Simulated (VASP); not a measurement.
VASP runs on PbO₂ (space group P4_2/mnm) share one base input (PBE GGA, plane waves, VASP's PBE PAW potentials (set 64)) and change the settings named in each case.

INCAR:
```
SYSTEM = PbO2
PREC = Accurate
ENCUT = 400
EDIFF = 1E-6
NELM = 100
ALGO = Normal
LREAL = .FALSE.
LASPH = .TRUE.
ISMEAR = 0
SIGMA = 0.1
GGA = PE
LMAXMIX = 4
LWAVE = .FALSE.
LCHARG = .FALSE.
ISIF = 2
```

### KPOINTS
```
Automatic mesh
0
Gamma
6 6 9
0 0 0
```

File POSCAR:
```
PbO2
1
    4.9485070000     0.0000000000     0.0000000000
    0.0000000000     4.9485070000     0.0000000000
    0.0000000000     0.0000000000     3.3772960000
Pb O
2 4
Direct
  0.0000000000   0.0000000000   0.0000000000
  0.5000000000   0.5000000000   0.5000000000
  0.3074300000   0.3074300000   0.0000000000
  0.6925700000   0.6925700000   0.0000000000
  0.1925700000   0.8074300000   0.5000000000
  0.8074300000   0.1925700000   0.5000000000
```

POTCAR, in this order: Pb_d O (PBE.64 set). Program: vasp_std.

| change | E(σ→0) (eV/atom) | pressure (GPa) | largest force (eV/Å) | −TS (eV) |
|---|---|---|---|---|
| base run | -5.2886 | 5.50 | 0.119 | -0.0010 |
| GGA removed, POTCAR Pb_d O (LDA.64 set) | -6.1184 | -4.40 | 0.026 | -0.0013 |
| GGA_COMPAT = .FALSE., LNONCOLLINEAR = .TRUE., LSORBIT = .TRUE., MAGMOM = 0.0 0.0 0.0 0.0 0.0 0.0 0.0 0.0 0.0 0.0 0.0 0.0 0.0 0.0 0.0 0.0 0.0 0.0, program vasp_ncl | -5.4080 | (withheld) | (withheld) | -0.0010 |
| KPOINTS 1×1×1 Γ-centred mesh | -3.9959 | 40.10 | 1.593 | -0.1214 |

Problem. Some entries are withheld; supply them.

Solution. 
- GGA_COMPAT = .FALSE., LNONCOLLINEAR = .TRUE., LSORBIT = .TRUE., MAGMOM = 0.0 0.0 0.0 0.0 0.0 0.0 0.0 0.0 0.0 0.0 0.0 0.0 0.0 0.0 0.0 0.0 0.0 0.0, program vasp_ncl, pressure (GPa): 5.16
- GGA_COMPAT = .FALSE., LNONCOLLINEAR = .TRUE., LSORBIT = .TRUE., MAGMOM = 0.0 0.0 0.0 0.0 0.0 0.0 0.0 0.0 0.0 0.0 0.0 0.0 0.0 0.0 0.0 0.0 0.0 0.0, program vasp_ncl, largest force (eV/Å): 0.108

Energies of different potentials or functionals have different zeros.  Unless said otherwise, spin-orbit coupling is left out, though it shifts the bands of the heavy elements here. At 400 eV the pressure can carry a Pulay error.

Left out are runs that ran out of time, are held back, or changed the cell or the kind of run, fixed moments of cells without a moment, rows past the twelfth, gaps on odd meshes, pressures of charged cells and columns that move by less than the noise.

The structure comes from a computed database's PbO2 entry; how it stands against other phases isn't given here. The cell was not relaxed at this level, forces remain on its atoms, its lattice was scaled by up to 2.5 %.
